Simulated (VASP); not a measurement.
# ZnSiP2 (I-42d) in VASP: relaxation of cell and atoms with PBEsol

Aim: the relaxation of cell and atoms of ZnSiP2 with PBEsol.

Everything below comes from runs of VASP 6.6.1. Logs are shortened: lines on timing, memory, paths and dates and some standing lists are left out, and cuts for length are marked.

**1. The cell of the first run**

It takes space group I-42d (No. 122, tetragonal). The conventional cell has a = 5.352 Å, b = 5.352 Å, c = 10.445 Å, α = 90.00°, β = 90.00°, γ = 90.00°. Within 3.1 Å of Zn (site symmetry -4) lie 4 P at 2.35 Å. Si (site symmetry -4) has 4 P at 2.25 Å within 3.0 Å. Within 3.0 Å of P (site symmetry 2) lie 2 Si at 2.25 Å and 2 Zn at 2.35 Å.

**2. Relaxation of cell and atoms, PBEsol**

File INCAR:

```
PREC = Accurate
ENCUT = 500
EDIFF = 1E-7
ISMEAR = -1
SIGMA = 0.05
LREAL = Auto
LASPH = True
NELM = 120
ALGO = Normal
ISIF = 3
LWAVE = False
LCHARG = False
GGA = PS
IBRION = 2
NSW = 100
EDIFFG = -0.03
ISYM = 0
GGA_COMPAT = False
NELMIN = 4
NCORE = 4
```

File KPOINTS:

```
Automatic mesh
0
Gamma
  1 1 1
  0.25 0.25 0.25
```

File POSCAR:

```
ZnSiP2
1.0
   10.7046290000     -0.0000520000     -0.0000140000
   -0.0000520000     10.7046290000     -0.0000140000
   -0.0000130000     -0.0000130000     10.4451820000
Zn Si P
16 16 32
Direct
    0.0000000000      0.0000000000      0.0000000000
    0.0000000000      0.5000000000      0.0000000000
    0.5000000000      0.0000000000      0.0000000000
    0.5000000000      0.5000000000      0.0000000000
    0.0000000000      0.2500000000      0.2499990000
    0.0000000000      0.7500000000      0.2499990000
    0.5000000000      0.2500000000      0.2499990000
    0.5000000000      0.7500000000      0.2499990000
    0.2500000000      0.0000000000      0.7499990000
    0.2500000000      0.5000000000      0.7499990000
    0.7500000000      0.0000000000      0.7499990000
    0.7500000000      0.5000000000      0.7499990000
    0.2500000000      0.2500000000      0.4999990000
    0.2500000000      0.7500000000      0.4999990000
    0.7500000000      0.2500000000      0.4999990000
    0.7500000000      0.7500000000      0.4999990000
    0.0000000000      0.0000000000      0.5000000000
    0.0000000000      0.5000000000      0.5000000000
    0.5000000000      0.0000000000      0.5000000000
    0.5000000000      0.5000000000      0.5000000000
    0.2500000000      0.0000000000      0.2500000000
    0.2500000000      0.5000000000      0.2500000000
    0.7500000000      0.0000000000      0.2500000000
    0.7500000000      0.5000000000      0.2500000000
    0.2500000000      0.2500000000      0.0000000000
    0.2500000000      0.7500000000      0.0000000000
    0.7500000000      0.2500000000      0.0000000000
    0.7500000000      0.7500000000      0.0000000000
    0.0000000000      0.2500000000      0.7500000000
    0.0000000000      0.7500000000      0.7500000000
    0.5000000000      0.2500000000      0.7500000000
    0.5000000000      0.7500000000      0.7500000000
    0.1322660000      0.1249990000      0.1250010000
    0.1322660000      0.6249990000      0.1250010000
    0.6322660000      0.1249990000      0.1250010000
    0.6322660000      0.6249990000      0.1250010000
    0.1177340000      0.1250000000      0.6250010000
    0.1177340000      0.6250000000      0.6250010000
    0.6177340000      0.1250000000      0.6250010000
    0.6177340000      0.6250000000      0.6250010000
    0.3677340000      0.3750000000      0.1250010000
    0.3677340000      0.8750000000      0.1250010000
    0.8677340000      0.3750000000      0.1250010000
    0.8677340000      0.8750000000      0.1250010000
    0.3750000000      0.1177340000      0.3750010000
    0.3750000000      0.6177340000      0.3750010000
    0.8750000000      0.1177340000      0.3750010000
    0.8750000000      0.6177340000      0.3750010000
    0.1249990000      0.3822660000      0.3750010000
    0.1249990000      0.8822660000      0.3750010000
    0.6249990000      0.3822660000      0.3750010000
    0.6249990000      0.8822660000      0.3750010000
    0.1250000000      0.3677340000      0.8750010000
    0.1250000000      0.8677340000      0.8750010000
    0.6250000000      0.3677340000      0.8750010000
    0.6250000000      0.8677340000      0.8750010000
    0.3822660000      0.3749990000      0.6250010000
    0.3822660000      0.8749990000      0.6250010000
    0.8822660000      0.3749990000      0.6250010000
    0.8822660000      0.8749990000      0.6250010000
    0.3749990000      0.1322660000      0.8750010000
    0.3749990000      0.6322660000      0.8750010000
    0.8749990000      0.1322660000      0.8750010000
    0.8749990000      0.6322660000      0.8750010000
```

Potentials or basis: VASP PAW PBE potentials, release 64 (Zn, Si, P).

Launch:

```console
$ cat potpaw_PBE.64/Zn/POTCAR potpaw_PBE.64/Si/POTCAR potpaw_PBE.64/P/POTCAR > POTCAR
$ mpirun -np 4 vasp_std > vasp.out
```

OUTCAR:

```text
PREC = Accurate
   ENCUT = 500
   EDIFF = 1E-7
   ISMEAR = -1
   LREAL = Auto
   LASPH = True
   NELM = 120
   ISIF = 3
   GGA = PS
   IBRION = 2
   NSW = 100
   EDIFFG = -0.03
   ISYM = 0
   NELMIN = 4

 ion  position               nearest neighbor table
   1  0.000  0.000  0.000-  33 2.35  44 2.35  54 2.35  63 2.35
   2  0.000  0.500  0.000-  34 2.35  43 2.35  53 2.35  64 2.35
   3  0.500  0.000  0.000-  35 2.35  42 2.35  56 2.35  61 2.35
   4  0.500  0.500  0.000-  36 2.35  41 2.35  55 2.35  62 2.35
   5  0.000  0.250  0.250-  49 2.35  43 2.35  33 2.35  47 2.35
   6  0.000  0.750  0.250-  50 2.35  44 2.35  34 2.35  48 2.35
[... 56 lines left out ...]
  63  0.875  0.132  0.875-  27 2.25  29 2.25  11 2.35   1 2.35
  64  0.875  0.632  0.875-  28 2.25  30 2.25  12 2.35   2 2.35

IMPORTANT INFORMATION: All symmetrisations will be switched off!
NOSYMM: (Re-)initialisation of all symmetry stuff for point group C_1.

----------------------------------------------------------------------------------------

                                     Primitive cell

  volume of cell :    1196.9038

  direct lattice vectors                    reciprocal lattice vectors
    10.704629000 -0.000052000 -0.000014000     0.093417530  0.000000454  0.000000116
    -0.000052000 10.704629000 -0.000014000     0.000000454  0.093417530  0.000000116
    -0.000013000 -0.000013000 10.445182000     0.000000125  0.000000125  0.095737920

  length of vectors
    10.704629000 10.704629000 10.445182000     0.093417530  0.093417530  0.095737920

  position of ions in fractional coordinates (direct lattice)
     0.000000000  0.000000000  0.000000000
     0.000000000  0.500000000  0.000000000
     0.500000000  0.000000000  0.000000000
     0.500000000  0.500000000  0.000000000
     0.000000000  0.250000000  0.249999000
     0.000000000  0.750000000  0.249999000
[... 56 lines left out ...]
     0.874999000  0.132266000  0.875001000
     0.874999000  0.632266000  0.875001000

  ion indices of the primitive-cell ions
   primitive index   ion index
                 1           1
                 2           2
                 3           3
                 4           4
                 5           5
                 6           6
[... 56 lines left out ...]
                63          63
                64          64

----------------------------------------------------------------------------------------

 KPOINTS: Automatic mesh

Automatic generation of k-mesh.
 Grid dimensions read from file:
 generate k-points for:    1    1    1

 Generating k-lattice:

  Cartesian coordinates                     Fractional coordinates (reciprocal lattice)
     0.093417530  0.000000454  0.000000116     1.000000000  0.000000000  0.000000000
     0.000000454  0.093417530  0.000000116     0.000000000  1.000000000  0.000000000
     0.000000125  0.000000125  0.095737920     0.000000000  0.000000000  1.000000000

  Length of vectors
     0.093417530  0.093417530  0.095737920

  Shift w.r.t. Gamma in fractional coordinates (k-lattice)
     0.250000000  0.250000000  0.250000000

 Subroutine IBZKPT returns following result:
 ===========================================

 Found      4 irreducible k-points:

 Following reciprocal coordinates:
            Coordinates               Weight
  0.250000  0.250000  0.250000      2.000000
 -0.250000  0.250000  0.250000      2.000000
 -0.250000 -0.250000  0.250000      2.000000
  0.250000 -0.250000  0.250000      2.000000
   k-points           NKPTS =      4   k-points in BZ     NKDIM =      4   number of bands    NBANDS=    249
   number of dos      NEDOS =    301   number of ions     NIONS =     64
   total plane-waves  NPLWV = 512000
   dimension x,y,z NGX =    80 NGY =   80 NGZ =   80
   dimension x,y,z NGXF=   160 NGYF=  160 NGZF=  160
   ions per type =              16  16  32
   NGX,Y,Z   is equivalent  to a cutoff of  12.42, 12.42, 12.73 a.u.
   NGXF,Y,Z  is equivalent  to a cutoff of  24.85, 24.85, 25.47 a.u.
 SYSTEM =  unknown system
   PREC   = accura    normal or accurate (medium, high low for compatibility)
   ISTART =      0    job   : 0-new  1-cont  2-samecut
   ICHARG =      2    charge: 1-file 2-atom 10-const
   ISPIN  =      1    spin polarized calculation?
   LNONCOLLINEAR =      F non collinear calculations
   LSORBIT =      F    spin-orbit coupling
   LASPH  =      T    aspherical Exc in radial PAW
   ENCUT  =  500.0 eV  36.75 Ry    6.06 a.u.  19.52 19.52 19.04*2*pi/ulx,y,z
   NELM   =    120;   NELMIN=  4; NELMDL= -5     # of ELM steps
   EDIFF  = 0.1E-06   stopping-criterion for ELM
   LREAL  =      T    real-space projection
   EDIFFG = -.3E-01   stopping-criterion for IOM
   NSW    =    100    number of steps for IOM
   IBRION =      2    ionic relax: 0-MD 1-quasi-New 2-CG
   NFREE  =      1    steps in history (QN), initial steepest desc. (CG)
   ISIF   =      3    stress and relaxation
   ISYM   =      0    0-nonsym 1-usesym 2-fastsym
   POTIM  = 0.5000    time-step for ionic-motion
   TEBEG  =    0.0;   TEEND  =   0.0 temperature during run
   PSTRESS=    0.0 pullay stress
   NELECT =     416.0000    total number of electrons
   NUPDOWN=      -1.0000    fix difference up-down
   EMIN   =  10.00;   EMAX   =-10.00  energy-range for DOS
   EFERMI =   0.00;   METHOD = LEGACY
   ISMEAR =    -1;   SIGMA  =   0.05  broadening in eV -4-tet -1-fermi 0-gaus
   EFERMI_NEDOS =   21; number of points for ismear=-14 and -15
   IALGO  =     38    algorithm
   IMIX   =      4    mixing-type and parameters
     AMIX     =   0.40;   BMIX     =  1.00
     AMIX_MAG =   1.60;   BMIX_MAG =  1.00
  volume/ion in A,a.u.               =      18.70       126.20
  Fermi-wavevector in a.u.,A,eV,Ry     =   1.151029  2.175129 18.025914  1.324867
  Thomas-Fermi vector in A             =   2.287689
   LORBIT       =      0    0 simple, 1 ext, 2 COOP (PROOUT), +10 PAW based schemes
   GGA     = PS    functional components
   LHFCALC =     F    Hartree Fock is set to
   AEXX    =    0.0000 exact exchange contribution
   IVDW    =     0    specifies the selected vdW correction
   LEPSILON=     F    determine dielectric tensor
   LRPA    =     F    only Hartree local field effects (RPA)
 conjugate gradient relaxation of ions
 non-spin polarized calculation
  energy-cutoff  :      500.00
  volume of cell :     1196.90
 maximum number of plane-waves:     30390
 NGX is ok and might be reduce to    80
   NGX = 39   NGY = 39   NGZ = 39

 number of electron     416.0000358 magnetization

 Free energy of the ion-electron system (eV)
  ---------------------------------------------------
  ext. energy  EPLUGINS =         0.00000000
  ---------------------------------------------------
  free energy    TOTEN  =      -321.86600473 eV

  energy without entropy =     -321.86600465  energy(sigma->0) =     -321.86600469

 E-fermi :   5.3452     XC(G=0): -10.0218

 val. band max:        4.4560878312   @ k =  -0.2500  -0.2500   0.2500
 cond. band min:       6.2707888681   @ k =  -0.2500  -0.2500   0.2500
 fundamental gap:      1.8147010369
 Fermi energy:         5.3452080859

 k-point     1 :       0.2500    0.2500    0.2500
  band No.  band energies     occupation
      1      -8.2685      2.00000
      2      -7.8609      2.00000
      3      -7.8609      2.00000
      4      -7.7766      2.00000
      5      -7.5154      2.00000
      6      -7.5154      2.00000
[... 212 lines left out ...]
    219       7.1002      0.00000
    220       7.2410      0.00000

 k-point     2 :      -0.2500    0.2500    0.2500
  band No.  band energies     occupation
      1      -8.2685      2.00000
      2      -7.8609      2.00000
      3      -7.8609      2.00000
      4      -7.7766      2.00000
      5      -7.5154      2.00000
      6      -7.5154      2.00000
[... 212 lines left out ...]
    219       7.1002      0.00000
    220       7.2411      0.00000

 k-point     3 :      -0.2500   -0.2500    0.2500
  band No.  band energies     occupation
      1      -8.2685      2.00000
      2      -7.8609      2.00000
      3      -7.8609      2.00000
      4      -7.7766      2.00000
      5      -7.5154      2.00000
      6      -7.5154      2.00000
[... 212 lines left out ...]
    219       7.1002      0.00000
    220       7.2410      0.00000

 k-point     4 :       0.2500   -0.2500    0.2500
  band No.  band energies     occupation
      1      -8.2685      2.00000
      2      -7.8609      2.00000
      3      -7.8609      2.00000
      4      -7.7766      2.00000
      5      -7.5154      2.00000
      6      -7.5154      2.00000
[... 212 lines left out ...]
    219       7.1002      0.00000
    220       7.2411      0.00000
 [bands above 220 left out]

------------------------ aborting loop because EDIFF is reached ----------------------------------------

  FORCE on cell =-STRESS in cart. coord.  units (eV):
  Direction    XX          YY          ZZ          XY          YZ          ZX
  --------------------------------------------------------------------------------------
  -------------------------------------------------------------------------------------
  Total        1.4559513      1.4559511      1.2142358      0.0034381      0.0027603      0.0027738
  in kB        1.9489387      1.9489385      1.6253779      0.0046023      0.0036949      0.0037131
  external PRESSURE =       1.8410850 kB  Pullay stress =       0.0000000 kB

 VOLUME and BASIS-vectors are now :
 -----------------------------------------------------------------------------
  energy-cutoff  :      500.00
  volume of cell :     1196.90
      direct lattice vectors                 reciprocal lattice vectors
    10.704629000 -0.000052000 -0.000014000     0.093417530  0.000000454  0.000000116
    -0.000052000 10.704629000 -0.000014000     0.000000454  0.093417530  0.000000116
    -0.000013000 -0.000013000 10.445182000     0.000000125  0.000000125  0.095737920

 POSITION                                       TOTAL-FORCE (eV/Angst)
 -----------------------------------------------------------------------------------
      0.00000      0.00000      0.00000        -0.000060     -0.000021     -0.000015
     -0.00003      5.35231     -0.00001        -0.000061     -0.000020     -0.000015
      5.35231     -0.00003     -0.00001        -0.000060     -0.000020     -0.000015
      5.35229      5.35229     -0.00001        -0.000060     -0.000020     -0.000015
     -0.00002      2.67615      2.61128        -0.000019     -0.000061      0.000072
     -0.00004      8.02847      2.61127        -0.000021     -0.000060      0.000071
[... 56 lines left out ...]
      9.36652      1.41580      9.13953         0.000154      0.009073     -0.000084
      9.36650      6.76812      9.13952         0.000157      0.009075     -0.000081
 -----------------------------------------------------------------------------------
    total drift:                                0.000134      0.000136     -0.000517

  FREE ENERGIE OF THE ION-ELECTRON SYSTEM (eV)
  ---------------------------------------------------
  free  energy   TOTEN  =      -321.8660047295 eV

  energy  without entropy=     -321.8660046477  energy(sigma->0) =     -321.86600469

 reached required accuracy - stopping structural energy minimisation
```

Run time: 9.3 min. Hardware: 4 MPI ranks of AMD EPYC 7R43 (Zen 3), shared host; peak memory 0.42 GiB.

What came out:

| Item | Value |
| --- | --- |
| Free energy | -321.8660 eV |
| Pressure after relaxing | 0.2 GPa |
| Largest force after relaxing | 0.009 eV/Å |
| Band gap on the k mesh | 1.81 eV |

Forces on the atoms (eV/Å):
```
Zn   0.000  0.000  0.000
Zn   0.000  0.000  0.000
Zn   0.000  0.000  0.000
Zn   0.000  0.000  0.000
Zn   0.000  0.000  0.000
Zn   0.000  0.000  0.000
Zn   0.000  0.000  0.000
Zn   0.000  0.000  0.000
Zn   0.000  0.000  0.000
Zn   0.000  0.000  0.000
Zn   0.000  0.000  0.000
Zn   0.000  0.000  0.000
Zn   0.000  0.000  0.000
Zn   0.000  0.000  0.000
Zn   0.000  0.000  0.000
Zn   0.000  0.000  0.000
Si   0.000  0.000  0.000
Si   0.000  0.000  0.000
Si   0.000  0.000  0.000
Si   0.000  0.000  0.000
Si   0.000  0.000  0.000
Si   0.000  0.000  0.000
Si   0.000  0.000  0.000
Si   0.000  0.000  0.000
Si   0.000  0.000  0.000
Si   0.000  0.000  0.000
Si   0.000  0.000  0.000
Si   0.000  0.000  0.000
Si   0.000  0.000  0.000
Si   0.000  0.000  0.000
Si   0.000  0.000  0.000
Si   0.000  0.000  0.000
P    0.009  0.000  0.000
P    0.009  0.000  0.000
P    0.009  0.000  0.000
P    0.009  0.000  0.000
P   -0.009  0.000  0.000
P   -0.009  0.000  0.000
P   -0.009  0.000  0.000
P   -0.009  0.000  0.000
P   -0.009  0.000  0.000
P   -0.009  0.000  0.000
P   -0.009  0.000  0.000
P   -0.009  0.000  0.000
P    0.000 -0.009  0.000
P    0.000 -0.009  0.000
P    0.000 -0.009  0.000
P    0.000 -0.009  0.000
P    0.000  0.009  0.000
P    0.000  0.009  0.000
P    0.000  0.009  0.000
P    0.000  0.009  0.000
P    0.000 -0.009  0.000
P    0.000 -0.009  0.000
P    0.000 -0.009  0.000
P    0.000 -0.009  0.000
P    0.009  0.000  0.000
P    0.009  0.000  0.000
P    0.009  0.000  0.000
P    0.009  0.000  0.000
P    0.000  0.009  0.000
P    0.000  0.009  0.000
P    0.000  0.009  0.000
P    0.000  0.009  0.000
```

Final structure:
```cif
data_structure
_symmetry_space_group_name_H-M 'P 1'
_symmetry_Int_Tables_number 1
_cell_length_a 10.7046
_cell_length_b 10.7046
_cell_length_c 10.4452
_cell_angle_alpha 90.000
_cell_angle_beta 90.000
_cell_angle_gamma 90.001
_cell_volume 1196.90
loop_
_atom_site_label
_atom_site_type_symbol
_atom_site_fract_x
_atom_site_fract_y
_atom_site_fract_z
_atom_site_occupancy
Zn1 Zn 0.00000 0.00000 0.00000 1
Zn2 Zn 0.00000 0.50000 0.00000 1
Zn3 Zn 0.50000 0.00000 0.00000 1
Zn4 Zn 0.50000 0.50000 0.00000 1
Zn5 Zn 0.00000 0.25000 0.25000 1
Zn6 Zn 0.00000 0.75000 0.25000 1
Zn7 Zn 0.50000 0.25000 0.25000 1
Zn8 Zn 0.50000 0.75000 0.25000 1
Zn9 Zn 0.25000 0.00000 0.75000 1
Zn10 Zn 0.25000 0.50000 0.75000 1
Zn11 Zn 0.75000 0.00000 0.75000 1
Zn12 Zn 0.75000 0.50000 0.75000 1
Zn13 Zn 0.25000 0.25000 0.50000 1
Zn14 Zn 0.25000 0.75000 0.50000 1
Zn15 Zn 0.75000 0.25000 0.50000 1
Zn16 Zn 0.75000 0.75000 0.50000 1
Si1 Si 0.00000 0.00000 0.50000 1
Si2 Si 0.00000 0.50000 0.50000 1
Si3 Si 0.50000 0.00000 0.50000 1
Si4 Si 0.50000 0.50000 0.50000 1
Si5 Si 0.25000 0.00000 0.25000 1
Si6 Si 0.25000 0.50000 0.25000 1
Si7 Si 0.75000 0.00000 0.25000 1
Si8 Si 0.75000 0.50000 0.25000 1
Si9 Si 0.25000 0.25000 0.00000 1
Si10 Si 0.25000 0.75000 0.00000 1
Si11 Si 0.75000 0.25000 0.00000 1
Si12 Si 0.75000 0.75000 0.00000 1
Si13 Si 0.00000 0.25000 0.75000 1
Si14 Si 0.00000 0.75000 0.75000 1
Si15 Si 0.50000 0.25000 0.75000 1
Si16 Si 0.50000 0.75000 0.75000 1
P1 P 0.13227 0.12500 0.12500 1
P2 P 0.13227 0.62500 0.12500 1
P3 P 0.63227 0.12500 0.12500 1
P4 P 0.63227 0.62500 0.12500 1
P5 P 0.11773 0.12500 0.62500 1
P6 P 0.11773 0.62500 0.62500 1
P7 P 0.61773 0.12500 0.62500 1
P8 P 0.61773 0.62500 0.62500 1
P9 P 0.36773 0.37500 0.12500 1
P10 P 0.36773 0.87500 0.12500 1
P11 P 0.86773 0.37500 0.12500 1
P12 P 0.86773 0.87500 0.12500 1
P13 P 0.37500 0.11773 0.37500 1
P14 P 0.37500 0.61773 0.37500 1
P15 P 0.87500 0.11773 0.37500 1
P16 P 0.87500 0.61773 0.37500 1
P17 P 0.12500 0.38227 0.37500 1
P18 P 0.12500 0.88227 0.37500 1
P19 P 0.62500 0.38227 0.37500 1
P20 P 0.62500 0.88227 0.37500 1
P21 P 0.12500 0.36773 0.87500 1
P22 P 0.12500 0.86773 0.87500 1
P23 P 0.62500 0.36773 0.87500 1
P24 P 0.62500 0.86773 0.87500 1
P25 P 0.38227 0.37500 0.62500 1
P26 P 0.38227 0.87500 0.62500 1
P27 P 0.88227 0.37500 0.62500 1
P28 P 0.88227 0.87500 0.62500 1
P29 P 0.37500 0.13227 0.87500 1
P30 P 0.37500 0.63227 0.87500 1
P31 P 0.87500 0.13227 0.87500 1
P32 P 0.87500 0.63227 0.87500 1
```

Levels at points of the mesh, in eV from the valence-band top:
| k point | band 205 | band 206 | band 207 | band 208 | band 209 | band 210 | band 211 | band 212 |
| --- | --- | --- | --- | --- | --- | --- | --- | --- |
| (0.25, 0.25, 0.25) | -0.29 | -0.28 | -0.11 | 0.00 | 1.81 | 1.84 | 1.84 | 2.23 |

Caveat: the k points lie up to 0.60 Å⁻¹ apart in the final cell; the relaxation stopped at its first step, so nothing moved; the PAW data sets were made with another functional, which shifts forces and pressure a little; a shifted mesh leaves out Γ, where band edges can lie. A k mesh can miss the band edges.
